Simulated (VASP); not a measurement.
```yaml
crystal:
  lattice:
    - [0.00000, 3.12000, 3.12000]
    - [3.12000, 0.00000, 3.12000]
    - [3.12000, 3.12000, 0.00000]
  atoms:
    - { symbol: Sr, position: [0.00000, 0.00000, 0.00000] }
    - { symbol: Se, position: [0.50000, 0.50000, 0.50000] }
```

Calculation: PBE GGA, VASP's PBE PAW potentials (set 64) (plane waves; VASP). Numerical set-up: 400 eV cut-off, 8×8×8 Monkhorst-Pack mesh, Gaussian smearing of 0.050 eV, potentials Sr_sv Se.

Question: What does the run give for the energy per atom (σ→0), pressure?

Answer: 
```json
{
  "energy per atom (σ→0)": "-4.632 eV/atom",
  "pressure": "1.28 GPa"
}
```

Only differences to runs with the same potentials and settings are physical.

The compound is SrSe in the rock salt structure. The cell was not relaxed at this level. The run is one of a series of settings (KPOINTS 8×8×8 Monkhorst-Pack mesh against the base run), some of them coarse on purpose.
